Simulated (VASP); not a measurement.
Consider the following.

```yaml
crystal:
  lattice:
    - [0.00000, 3.16827, 3.16827]
    - [3.16827, 0.00000, 3.16827]
    - [3.16827, 3.16827, 0.00000]
  atoms:
    - { symbol: Ge, position: [0.00000, 0.00000, 0.00000] }
    - { symbol: Mg, position: [0.25000, 0.25000, 0.25000] }
    - { symbol: Mg, position: [0.75000, 0.75000, 0.75000] }
```

These are SCAN meta-GGA with spin-orbit coupling, VASP's PBE PAW potentials (set 64) (plane waves; VASP 6.6.1) values and carry that method's errors. Settings: 400 eV cut-off, 6×6×6 Γ-centred mesh, Gaussian smearing of 0.050 eV, potentials Ge_d Mg.

**Question.** Give the energies of bands 13 to 25 at the high-symmetry points, in eV from the valence-band maximum.

**Answer.** 
```json
[
 {"band": "13", "Γ": "-0.20", "X": "-4.77", "U": "-4.31", "L": "-5.12", "W": "-3.90"},
 {"band": "14", "Γ": "-0.20", "X": "-4.77", "U": "-4.31", "L": "-5.12", "W": "-3.90"},
 {"band": "15", "Γ": "0.00", "X": "-2.23", "U": "-3.71", "L": "-0.91", "W": "-3.85"},
 {"band": "16", "Γ": "0.00", "X": "-2.23", "U": "-3.71", "L": "-0.91", "W": "-3.85"},
 {"band": "17", "Γ": "0.00", "X": "-2.16", "U": "-1.84", "L": "-0.79", "W": "-2.89"},
 {"band": "18", "Γ": "0.00", "X": "-2.16", "U": "-1.84", "L": "-0.79", "W": "-2.89"},
 {"band": "19", "Γ": "1.52", "X": "0.30", "U": "0.94", "L": "1.42", "W": "3.02"},
 {"band": "20", "Γ": "1.52", "X": "0.30", "U": "0.94", "L": "1.42", "W": "3.02"},
 {"band": "21", "Γ": "3.05", "X": "0.85", "U": "3.47", "L": "2.99", "W": "4.12"},
 {"band": "22", "Γ": "3.05", "X": "0.85", "U": "3.47", "L": "2.99", "W": "4.12"},
 {"band": "23", "Γ": "3.06", "X": "8.48", "U": "6.54", "L": "2.99", "W": "4.18"},
 {"band": "24", "Γ": "3.06", "X": "8.48", "U": "6.54", "L": "2.99", "W": "4.18"},
 {"band": "25", "Γ": "3.06", "X": "8.59", "U": "6.61", "L": "5.38", "W": "4.20"}
]
```

The gap is indirect, 0.30 eV, from the valence maximum at Γ to the conduction minimum at X.

The structure comes from a measured Mg2Ge entry (Fm-3m) of the Crystallography Open Database, whose conditions weren't checked. It was relaxed first.
